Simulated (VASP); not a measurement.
Here is the system:

```
CELL_PARAMETERS angstrom
      0.00000     2.55930     2.55930
      2.55930     0.00000     2.55930
      2.55930     2.55930     0.00000
ATOMIC_POSITIONS crystal
  Eu 0.00000 0.00000 0.00000
  O  0.50000 0.50000 0.50000
```

Level of theory: revPBE GGA, VASP's PBE PAW potentials (set 64) (plane waves; VASP). Run with 520 eV cut-off, 9×9×9 Γ-centred mesh, Gaussian smearing of 0.050 eV, potentials Eu_2 O.

The 4f electrons are frozen in the core of the lanthanide potential, so 4f levels, which can set the real gap, and their magnetism are missing.

Task: Give the stress tensor in GPa (positive for a compressed cell).

Result: 
```
-5.17   0.00   0.00
 0.00  -5.17   0.00
 0.00   0.00  -5.17
```
The pressure is its mean diagonal, -5.17 GPa.

The compound is EuO in the rock salt structure. This cell is one point of a volume scan, at 1.06 of the reference volume.
